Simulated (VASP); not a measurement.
Data:

```
PtS2
1.0
    1.76686    -3.06029     0.00000
    1.76686     3.06029     0.00000
    0.00000     0.00000     5.70941
Pt S
1 2
Cartesian
  0.00000   0.00000   0.00000
  1.76686   1.02010   1.22630
  1.76686  -1.02010   4.48312
```

These are MS2 meta-GGA, VASP's PBE PAW potentials (set 64) (plane waves; VASP) values and carry that method's errors. Settings: 520 eV cut-off, 8×8×5 Γ-centred mesh, tetrahedra with Blöchl corrections, potentials Pt S.

Unless said otherwise, spin-orbit coupling is left out, though it shifts the bands of the heavy elements here.

Task: Tabulate the total density of states (states/eV per cell) against energy (eV; zero at the valence-band maximum or, without a gap, the Fermi level). Give values at single energies, not averages over intervals: narrow peaks can be missed or look too heavy, so the rows don't sum to the electron count.

Result: 
```
E (eV) | DOS (states/eV)
    -9.94 |  0.00
    -9.34 |  0.00
    -8.74 |  0.00
    -8.02 |  0.00
    -7.42 |  0.00
    -6.82 | # 0.43
    -6.22 | ####### 2.63
    -5.62 | ###################### 8.03
    -4.90 | ###### 2.15
    -4.30 | ########### 3.90
    -3.70 | ######### 3.38
    -3.10 | # 0.35
    -2.50 | ############################## 10.8
    -1.78 | ###### 2.26
    -1.18 | ######## 2.73
    -0.58 | ######### 3.39
     0.02 | # 0.46
     0.74 |  0.00
     1.34 |  0.00
     1.94 | ###### 2.23
     2.54 | ########### 3.83
     3.14 | # 0.47
     3.86 |  0.00
     4.46 |  0.00
     5.06 |  0.00
```
The 0.46 at 0.02 eV is the top of the valence band, carried just past the edge by the finite step of the energy grid; there are no states in the gap.
Within 2 eV below the valence-band maximum the largest weight inside VASP's projection spheres is S p, then Pt d.

The compound is PtS2 in the 1T layered structure. It was relaxed first, which changed the volume by +13 %. Nearly all of this is a wider spacing of the layers (c went from 5.04 to 5.71 Å), since MS2 lacks long-range dispersion. The bands are those of this stretched stacking, not of the crystal at its real layer spacing.
